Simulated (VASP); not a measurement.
Method: PW91 GGA, VASP's PBE PAW potentials (set 64) (plane waves; VASP).

Input for VASP

### POSCAR
```
Sn
1
   -0.0000000000     3.3243260252     3.3243260252
    3.3243260252     0.0000000000     3.3243260252
    3.3243260252     3.3243260252    -0.0000000000
Sn
2
Direct
  0.0000000000   0.0000000000   0.0000000000
  0.2500000000   0.2500000000   0.2500000000
```

KPOINTS:
```
K-points
0
G
 9 9 9
0 0 0
```

**INCAR**
```
ALGO=Normal
EDIFF=1E-6
EDIFFG=-0.01
ENCUT=520
GGA=91
IBRION=2
ISIF=3
ISMEAR=1
LASPH=.TRUE.
LCHARG=.FALSE.
LMAXMIX=4
LREAL=.FALSE.
LWAVE=.FALSE.
NELM=100
NSW=60
PREC=Accurate
SIGMA=0.1
SYSTEM=Sn
```

POTCAR, in this order: Sn_d (PBE.64 set). Program: vasp_std.

Q: What will the output report for the number of irreducible k-points (NKPTS), largest plane-wave count, number of space-group operations, FFT grid (NGX, NGY, NGZ)?

A: 
- number of irreducible k-points (NKPTS): 35
- largest plane-wave count: 2004
- number of space-group operations: 48
- FFT grid (NGX, NGY, NGZ): 36 × 36 × 36

The compound is Sn in the diamond structure, grey tin, stable below 13 °C. It was relaxed first, which changed the volume by +8 %. The start is the result of an earlier pass.
